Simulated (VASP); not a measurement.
OSZICAR of a VASP run on AsSi63:

File OSZICAR:
```
       N       E                     dE             d eps       ncg     rms          rms(c)
DAV:   1     0.119494428218E+04    0.11949E+04   -0.97086E+04   648   0.114E+03
DAV:   2    -0.188263014402E+03   -0.13832E+04   -0.13259E+04   870   0.205E+02
DAV:   3    -0.328568414377E+03   -0.14031E+03   -0.13560E+03   784   0.597E+01
DAV:   4    -0.333209413387E+03   -0.46410E+01   -0.46081E+01   768   0.130E+01
DAV:   5    -0.333339249556E+03   -0.12984E+00   -0.12937E+00   784   0.223E+00    0.274E+01
RMM:   6    -0.328455469482E+03    0.48838E+01   -0.31111E+00   648   0.266E+00    0.167E+01
RMM:   7    -0.326507687866E+03    0.19478E+01   -0.70477E+00   656   0.418E+00    0.116E+00
RMM:   8    -0.326543727530E+03   -0.36040E-01   -0.64264E-01   648   0.162E+00    0.698E-01
RMM:   9    -0.326565990528E+03   -0.22263E-01   -0.15469E-01   660   0.745E-01    0.608E-01
RMM:  10    -0.326569745107E+03   -0.37546E-02   -0.23984E-02   670   0.309E-01    0.440E-01
RMM:  11    -0.326573202603E+03   -0.34575E-02   -0.15011E-02   648   0.229E-01    0.162E-01
RMM:  12    -0.326573150303E+03    0.52300E-04   -0.24386E-03   657   0.109E-01    0.752E-02
RMM:  13    -0.326573223930E+03   -0.73627E-04   -0.81451E-04   699   0.579E-02    0.105E-01
RMM:  14    -0.326573223537E+03    0.39261E-06   -0.16898E-04   651   0.260E-02    0.168E-01
RMM:  15    -0.326573326944E+03   -0.10341E-03   -0.77771E-04   697   0.477E-02    0.423E-02
RMM:  16    -0.326573339953E+03   -0.13009E-04   -0.12793E-04   642   0.176E-02    0.383E-02
RMM:  17    -0.326573340535E+03   -0.58283E-06   -0.17692E-05   386   0.890E-03
   1 F= -.32657334E+03 E0= -.32654285E+03  d E =-.326573E+03  mag=     1.0000
       N       E                     dE             d eps       ncg     rms          rms(c)
DAV:   1    -0.326944230179E+03   -0.37089E+00   -0.82694E+00   704   0.496E+00    0.128E+00
RMM:   2    -0.326999297640E+03   -0.55067E-01   -0.64703E-01   649   0.149E+00    0.552E-01
RMM:   3    -0.327007229162E+03   -0.79315E-02   -0.11194E-01   666   0.678E-01    0.321E-01
RMM:   4    -0.327007905582E+03   -0.67642E-03   -0.19298E-02   659   0.300E-01    0.183E-01
RMM:   5    -0.327008461879E+03   -0.55630E-03   -0.43441E-03   696   0.138E-01    0.906E-02
RMM:   6    -0.327008657813E+03   -0.19593E-03   -0.10686E-03   688   0.680E-02    0.395E-02
RMM:   7    -0.327008708105E+03   -0.50293E-04   -0.30270E-04   671   0.349E-02    0.145E-02
RMM:   8    -0.327008718608E+03   -0.10503E-04   -0.67677E-05   537   0.167E-02    0.934E-03
RMM:   9    -0.327008721562E+03   -0.29534E-05   -0.16587E-05   411   0.838E-03
   2 F= -.32700872E+03 E0= -.32698740E+03  d E =-.435381E+00  mag=     1.0000
       N       E                     dE             d eps       ncg     rms          rms(c)
DAV:   1    -0.327045741116E+03   -0.37023E-01   -0.17086E+00   704   0.229E+00    0.562E-01
RMM:   2    -0.327056246436E+03   -0.10505E-01   -0.12959E-01   649   0.675E-01    0.246E-01
RMM:   3    -0.327058132127E+03   -0.18857E-02   -0.22767E-02   672   0.306E-01    0.126E-01
RMM:   4    -0.327058171556E+03   -0.39428E-04   -0.34193E-03   661   0.131E-01    0.548E-02
RMM:   5    -0.327058244870E+03   -0.73315E-04   -0.75517E-04   707   0.599E-02    0.273E-02
RMM:   6    -0.327058257971E+03   -0.13101E-04   -0.17898E-04   632   0.275E-02    0.163E-02
RMM:   7    -0.327058262521E+03   -0.45494E-05   -0.43482E-05   465   0.126E-02
   3 F= -.32705826E+03 E0= -.32703843E+03  d E =-.484922E+00  mag=     1.0000
       N       E                     dE             d eps       ncg     rms          rms(c)
DAV:   1    -0.327096840149E+03   -0.38582E-01   -0.12000E+00   704   0.205E+00    0.533E-01
RMM:   2    -0.327103732622E+03   -0.68925E-02   -0.77645E-02   648   0.590E-01    0.209E-01
RMM:   3    -0.327104621620E+03   -0.88900E-03   -0.13193E-02   661   0.270E-01    0.923E-02
RMM:   4    -0.327104758859E+03   -0.13724E-03   -0.22984E-03   683   0.118E-01    0.513E-02
RMM:   5    -0.327104784438E+03   -0.25579E-04   -0.41533E-04   692   0.496E-02    0.159E-02
RMM:   6    -0.327104793749E+03   -0.93112E-05   -0.91526E-05   603   0.220E-02
   4 F= -.32710479E+03 E0= -.32708556E+03  d E =-.465312E-01  mag=     1.0000
       N       E                     dE             d eps       ncg     rms          rms(c)
DAV:   1    -0.327105738049E+03   -0.95361E-03   -0.38902E-02   768   0.369E-01    0.986E-02
RMM:   2    -0.327105969852E+03   -0.23180E-03   -0.25764E-03   648   0.108E-01    0.386E-02
RMM:   3    -0.327106001056E+03   -0.31204E-04   -0.43965E-04   661   0.495E-02    0.170E-02
RMM:   4    -0.327106005933E+03   -0.48767E-05   -0.74835E-05   630   0.216E-02
   5 F= -.32710601E+03 E0= -.32708683E+03  d E =-.477434E-01  mag=     1.0000
       N       E                     dE             d eps       ncg     rms          rms(c)
DAV:   1    -0.327112472604E+03   -0.64715E-02   -0.15518E-01   704   0.747E-01    0.203E-01
RMM:   2    -0.327113289404E+03   -0.81680E-03   -0.95463E-03   648   0.212E-01    0.779E-02
RMM:   3    -0.327113408262E+03   -0.11886E-03   -0.16917E-03   659   0.967E-02    0.371E-02
RMM:   4    -0.327113427307E+03   -0.19045E-04   -0.29288E-04   683   0.422E-02    0.189E-02
RMM:   5    -0.327113432298E+03   -0.49911E-05   -0.59416E-05   546   0.187E-02
   6 F= -.32711343E+03 E0= -.32709437E+03  d E =-.742637E-02  mag=     1.0000
       N       E                     dE             d eps       ncg     rms          rms(c)
DAV:   1    -0.327114322488E+03   -0.89518E-03   -0.44669E-02   720   0.401E-01    0.109E-01
RMM:   2    -0.327114564940E+03   -0.24245E-03   -0.28081E-03   648   0.115E-01    0.417E-02
RMM:   3    -0.327114602290E+03   -0.37350E-04   -0.50259E-04   659   0.528E-02    0.203E-02
RMM:   4    -0.327114608008E+03   -0.57184E-05   -0.85647E-05   655   0.231E-02
   7 F= -.32711461E+03 E0= -.32709561E+03  d E =-.860208E-02  mag=     1.0000
       N       E                     dE             d eps       ncg     rms          rms(c)
DAV:   1    -0.327115978146E+03   -0.13759E-02   -0.42192E-02   704   0.389E-01    0.106E-01
RMM:   2    -0.327116213373E+03   -0.23523E-03   -0.25157E-03   648   0.111E-01    0.414E-02
RMM:   3    -0.327116238892E+03   -0.25519E-04   -0.44649E-04   659   0.508E-02    0.199E-02
RMM:   4    -0.327116243831E+03   -0.49399E-05   -0.86944E-05   654   0.230E-02
   8 F= -.32711624E+03 E0= -.32709752E+03  d E =-.163582E-02  mag=     1.0000
```

Problem. Which electronic solver shows in the log?

Solution. It is blocked Davidson (ALGO = Normal, or the opening steps of other solvers) and then RMM-DIIS (ALGO = Fast or VeryFast). The INCAR had ALGO = Fast.

Problem. How was spin treated?

Solution. Collinear spin (ISPIN = 2): the summary line carries one mag value, 1.00 μB in the cell.

Problem. Can the final energy be trusted as converged?

Solution. Self-consistency was reached. It stopped with EDIFF = 1E-5, NELM = 100, NSW = 60 and EDIFFG = -0.03 after 8 ionic steps (PBE GGA, plane waves, VASP's PBE PAW potentials (set 64)). The cell is charged, with a uniform compensating background. The supercell is sampled at Γ alone, which is coarse: total energies, pressure and levels can be off, energies of defects by several tenths of an eV.

The cell is a supercell with a defect, built from Si (diamond): As_Si, charge -2. The total moment is imposed (NUPDOWN), so this need not be the lowest spin state.
